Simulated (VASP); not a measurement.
Calculation: PBE GGA, VASP's PBE PAW potentials (set 64) (plane waves; VASP).

VASP ran on this input.

File KPOINTS:
```
Automatic mesh
0
Gamma
1 1 1
0 0 0
```

**POSCAR**
```
O48Si24
1
   10.0113141642     0.0000000000     0.0000000000
   -5.0056570820     8.6700526472     0.0000000000
    0.0000000000     0.0000000000    10.9995283526
Si O
24 48
Direct
  0.2625351338   0.2625351338   0.0000000000
  0.2374648662   0.0000000000   0.1666660000
  0.0000000000   0.2374648662   0.3333340000
  0.2625351338   0.2625351338   0.5000000000
  0.2374648662   0.0000000000   0.6666660000
  0.0000000000   0.2374648662   0.8333340000
  0.2625351338   0.7625351338   0.0000000000
  0.2374648662   0.5000000000   0.1666660000
  0.0000000000   0.7374648662   0.3333340000
  0.2625351338   0.7625351338   0.5000000000
  0.2374648662   0.5000000000   0.6666660000
  0.0000000000   0.7374648662   0.8333340000
  0.7625351338   0.2625351338   0.0000000000
  0.7374648662   0.0000000000   0.1666660000
  0.5000000000   0.2374648662   0.3333340000
  0.7625351338   0.2625351338   0.5000000000
  0.7374648662   0.0000000000   0.6666660000
  0.5000000000   0.2374648662   0.8333340000
  0.7625351338   0.7625351338   0.0000000000
  0.7374648662   0.5000000000   0.1666660000
  0.5000000000   0.7374648662   0.3333340000
  0.7625351338   0.7625351338   0.5000000000
  0.7374648662   0.5000000000   0.6666660000
  0.5000000000   0.7374648662   0.8333340000
  0.1293174767   0.2069509639   0.3960953340
  0.2930490361   0.4223665128   0.0627623340
  0.0776334872   0.3706825233   0.2294283340
  0.2069509639   0.1293174767   0.1039046660
  0.4223665128   0.2930490361   0.4372376660
  0.3706825233   0.0776334872   0.2705716660
  0.1293174767   0.2069509639   0.8960953340
  0.2930490361   0.4223665128   0.5627623340
  0.0776334872   0.3706825233   0.7294283340
  0.2069509639   0.1293174767   0.6039046660
  0.4223665128   0.2930490361   0.9372376660
  0.3706825233   0.0776334872   0.7705716660
  0.1293174767   0.7069509639   0.3960953340
  0.2930490361   0.9223665128   0.0627623340
  0.0776334872   0.8706825233   0.2294283340
  0.2069509639   0.6293174767   0.1039046660
  0.4223665128   0.7930490361   0.4372376660
  0.3706825233   0.5776334872   0.2705716660
  0.1293174767   0.7069509639   0.8960953340
  0.2930490361   0.9223665128   0.5627623340
  0.0776334872   0.8706825233   0.7294283340
  0.2069509639   0.6293174767   0.6039046660
  0.4223665128   0.7930490361   0.9372376660
  0.3706825233   0.5776334872   0.7705716660
  0.6293174767   0.2069509639   0.3960953340
  0.7930490361   0.4223665128   0.0627623340
  0.5776334872   0.3706825233   0.2294283340
  0.7069509639   0.1293174767   0.1039046660
  0.9223665128   0.2930490361   0.4372376660
  0.8706825233   0.0776334872   0.2705716660
  0.6293174767   0.2069509639   0.8960953340
  0.7930490361   0.4223665128   0.5627623340
  0.5776334872   0.3706825233   0.7294283340
  0.7069509639   0.1293174767   0.6039046660
  0.9223665128   0.2930490361   0.9372376660
  0.8706825233   0.0776334872   0.7705716660
  0.6293174767   0.7069509639   0.3960953340
  0.7930490361   0.9223665128   0.0627623340
  0.5776334872   0.8706825233   0.2294283340
  0.7069509639   0.6293174767   0.1039046660
  0.9223665128   0.7930490361   0.4372376660
  0.8706825233   0.5776334872   0.2705716660
  0.6293174767   0.7069509639   0.8960953340
  0.7930490361   0.9223665128   0.5627623340
  0.5776334872   0.8706825233   0.7294283340
  0.7069509639   0.6293174767   0.6039046660
  0.9223665128   0.7930490361   0.9372376660
  0.8706825233   0.5776334872   0.7705716660
```

INCAR:
```
! general
SYSTEM   =  O48Si24
PREC     =  Normal
ENCUT    =  400
LREAL    =  Auto
LASPH    =  T
SYMPREC  =  1E-4

! electronic loop
EDIFF    =  1E-6
NELM     =  100
NELMIN   =  4
ALGO     =  Fast

! smearing
ISMEAR   =  0
SIGMA    =  0.05

! functional
GGA      =  PE

! output
LWAVE    =  T
LCHARG   =  F
LORBIT   =  11
LVHAR    =  T
```

POTCAR, in this order: Si O (PBE.64 set). Program: vasp_gam. Read from the step before: WAVECAR.

Output

### OUTCAR
```
 ion  position               nearest neighbor table
   1  0.263  0.263  0.000-  35 1.63  26 1.63  31 1.63  28 1.63  18 3.11   6 3.11   8 3.11   2 3.11
  LATTYP: Found a hexagonal cell.
 ALAT       =    10.0113141642
 C/A-ratio  =     1.0987097370
 Subroutine PRICEL returns following result:
  LATTYP: Found a hexagonal cell.
 ALAT       =     5.0056570821
 C/A-ratio  =     1.0987097370
 Subroutine GETGRP returns: Found  6 space group operations
The static configuration has the point symmetry C_2 .
 The point group associated with its full space group is D_3 .
The dynamic configuration has the point symmetry C_2 .
 Subroutine INISYM returns: Found  6 space group operations
 Subroutine IBZKPT returns following result:
 Found      1 irreducible k-points:

 Following reciprocal coordinates:
            Coordinates               Weight
  0.000000  0.000000  0.000000      1.000000
   k-points           NKPTS =      1   k-points in BZ     NKDIM =      1   number of bands    NBANDS=    231
   number of dos      NEDOS =    301   number of ions     NIONS =     72
   total plane-waves  NPLWV = 135000
   dimension x,y,z NGX =    50 NGY =   50 NGZ =   54
   dimension x,y,z NGXF=   100 NGYF=  100 NGZF=  108
...
```

### OSZICAR
```
       N       E                     dE             d eps       ncg     rms          rms(c)
DAV:   1    -0.570278859277E+03   -0.57028E+03   -0.12657E-05   582   0.694E-03    0.149E-03
RMM:   2    -0.570278859354E+03   -0.76529E-07   -0.28777E-07   287   0.125E-03    0.892E-04
RMM:   3    -0.570278859395E+03   -0.40913E-07   -0.16586E-08   164   0.460E-04    0.507E-04
RMM:   4    -0.570278859439E+03   -0.44121E-07   -0.25922E-08   158   0.508E-04
   1 F= -.57027886E+03 E0= -.57027886E+03  d E =-.137489E-11
```

File OUTCAR:
```
------------------------ aborting loop because EDIFF is reached ----------------------------------------
  FORCE on cell =-STRESS in cart. coord.  units (eV):
  Direction    XX          YY          ZZ          XY          YZ          ZX
  --------------------------------------------------------------------------------------
  Total      -25.2612902    -25.2612917    -26.3870407     -0.0000000      0.0000000     -0.0000000
  in kB      -42.3915428    -42.3915453    -44.2806901     -0.0000000      0.0000000     -0.0000000
  external PRESSURE =     -43.0212594 kB  Pullay stress =       0.0000000 kB
  volume of cell :      954.74
      direct lattice vectors                 reciprocal lattice vectors
    10.011314164  0.000000000  0.000000000     0.099886986  0.057669777  0.000000000
    -5.005657082  8.670052647  0.000000000     0.000000000  0.115339553  0.000000000
     0.000000000  0.000000000 10.999528353     0.000000000  0.000000000  0.090912989
 POSITION                                       TOTAL-FORCE (eV/Angst)
 -----------------------------------------------------------------------------------
      1.31416      2.27619      0.00000         0.001242      0.002152     -0.000000
      2.37734      0.00000      1.83325        -0.002484     -0.000000     -0.000000
     -1.18867      2.05883      3.66652         0.001242     -0.002152     -0.000000
      1.31416      2.27619      5.49976         0.001242      0.002152     -0.000000
      2.37734      0.00000      7.33301        -0.002484     -0.000000     -0.000000
     -1.18867      2.05883      9.16628         0.001242     -0.002152     -0.000000
     -1.18867      6.61122      0.00000         0.001242      0.002152     -0.000000
     -0.12549      4.33503      1.83325        -0.002484      0.000000     -0.000000
     -3.69150      6.39386      3.66652         0.001242     -0.002152     -0.000000
     -1.18867      6.61122      5.49976         0.001242      0.002152     -0.000000
     -0.12549      4.33503      7.33301        -0.002484      0.000000     -0.000000
     -3.69150      6.39386      9.16628         0.001242     -0.002152     -0.000000
      6.31982      2.27619      0.00000         0.001242      0.002152     -0.000000
      7.38299      0.00000      1.83325        -0.002484      0.000000     -0.000000
      3.81699      2.05883      3.66652         0.001242     -0.002152     -0.000000
      6.31982      2.27619      5.49976         0.001242      0.002152     -0.000000
      7.38299      0.00000      7.33301        -0.002484      0.000000     -0.000000
      3.81699      2.05883      9.16628         0.001242     -0.002152     -0.000000
      3.81699      6.61122      0.00000         0.001242      0.002152     -0.000000
      4.88016      4.33503      1.83325        -0.002484      0.000000     -0.000000
      1.31416      6.39386      3.66652         0.001242     -0.002152     -0.000000
      3.81699      6.61122      5.49976         0.001242      0.002152     -0.000000
      4.88016      4.33503      7.33301        -0.002484     -0.000000     -0.000000
      1.31416      6.39386      9.16628         0.001242     -0.002152     -0.000000
      0.25871      1.79428      4.35686         0.006021      0.009117      0.018529
      0.81958      3.66194      0.69036        -0.010906      0.000656      0.018529
     -1.07830      3.21384      2.52360         0.004885     -0.009772      0.018529
      1.42453      1.12119      1.14290         0.004885      0.009772     -0.018529
      2.76154      2.54075      4.80941         0.006021     -0.009117     -0.018529
      3.32241      0.67309      2.97616        -0.010906     -0.000656     -0.018529
      0.25871      1.79428      9.85663         0.006021      0.009117      0.018529
      0.81958      3.66194      6.19012        -0.010906      0.000656      0.018529
     -1.07830      3.21384      8.02337         0.004885     -0.009772      0.018529
      1.42453      1.12119      6.64267         0.004885      0.009772     -0.018529
      2.76154      2.54075     10.30917         0.006021     -0.009117     -0.018529
      3.32241      0.67309      8.47592        -0.010906     -0.000656     -0.018529
     -2.24412      6.12930      4.35686         0.006021      0.009117      0.018529
     -1.68324      7.99697      0.69036        -0.010906      0.000656      0.018529
     -3.58112      7.54886      2.52360         0.004885     -0.009772      0.018529
     -1.07830      5.45622      1.14290         0.004885      0.009772     -0.018529
      0.25871      6.87578      4.80941         0.006021     -0.009117     -0.018529
      0.81958      5.00811      2.97616        -0.010906     -0.000656     -0.018529
     -2.24412      6.12930      9.85663         0.006021      0.009117      0.018529
     -1.68324      7.99697      6.19012        -0.010906      0.000656      0.018529
     -3.58112      7.54886      8.02337         0.004885     -0.009772      0.018529
     -1.07830      5.45622      6.64267         0.004885      0.009772     -0.018529
      0.25871      6.87578     10.30917         0.006021     -0.009117     -0.018529
      0.81958      5.00811      8.47592        -0.010906     -0.000656     -0.018529
      5.26437      1.79428      4.35686         0.006021      0.009117      0.018529
      5.82524      3.66194      0.69036        -0.010906      0.000656      0.018529
      3.92736      3.21384      2.52360         0.004885     -0.009772      0.018529
      6.43019      1.12119      1.14290         0.004885      0.009772     -0.018529
      7.76720      2.54075      4.80941         0.006021     -0.009117     -0.018529
      8.32807      0.67309      2.97616        -0.010906     -0.000656     -0.018529
      5.26437      1.79428      9.85663         0.006021      0.009117      0.018529
      5.82524      3.66194      6.19012        -0.010906      0.000656      0.018529
      3.92736      3.21384      8.02337         0.004885     -0.009772      0.018529
      6.43019      1.12119      6.64267         0.004885      0.009772     -0.018529
      7.76720      2.54075     10.30917         0.006021     -0.009117     -0.018529
      8.32807      0.67309      8.47592        -0.010906     -0.000656     -0.018529
      2.76154      6.12930      4.35686         0.006021      0.009117      0.018529
      3.32241      7.99697      0.69036        -0.010906      0.000656      0.018529
      1.42453      7.54886      2.52360         0.004885     -0.009772      0.018529
      3.92736      5.45622      1.14290         0.004885      0.009772     -0.018529
      5.26437      6.87578      4.80941         0.006021     -0.009117     -0.018529
      5.82524      5.00811      2.97616        -0.010906     -0.000656     -0.018529
      2.76154      6.12930      9.85663         0.006021      0.009117      0.018529
      3.32241      7.99697      6.19012        -0.010906      0.000656      0.018529
      1.42453      7.54886      8.02337         0.004885     -0.009772      0.018529
      3.92736      5.45622      6.64267         0.004885      0.009772     -0.018529
      5.26437      6.87578     10.30917         0.006021     -0.009117     -0.018529
      5.82524      5.00811      8.47592        -0.010906     -0.000656     -0.018529
 -----------------------------------------------------------------------------------
    total drift:                                0.107044     -0.010933     -0.000037
  FREE ENERGIE OF THE ION-ELECTRON SYSTEM (eV)
  ---------------------------------------------------
  free  energy   TOTEN  =      -570.2788594388 eV

  energy  without entropy=     -570.2788594388  energy(sigma->0) =     -570.27885944

 total charge

# of ion       s       p       d       tot
------------------------------------------
    1        0.637   0.978   0.000   1.615
    2        0.637   0.978   0.000   1.615
    3        0.637   0.978   0.000   1.615
    4        0.637   0.978   0.000   1.615
    5        0.637   0.978   0.000   1.615
    6        0.637   0.978   0.000   1.615
    7        0.637   0.978   0.000   1.615
    8        0.637   0.978   0.000   1.615
    9        0.637   0.978   0.000   1.615
   10        0.637   0.978   0.000   1.615
   11        0.637   0.978   0.000   1.615
   12        0.637   0.978   0.000   1.615
...
```
(Selected blocks of OUTCAR.)

At this cut-off the stress carries a Pulay error, which pulls relaxed volumes low. The supercell is sampled at Γ alone, which is coarse: total energies, pressure and levels can be off.

The cell is a defect-free 2×2×2 supercell of α-quartz (SiO2, space group P3_121).
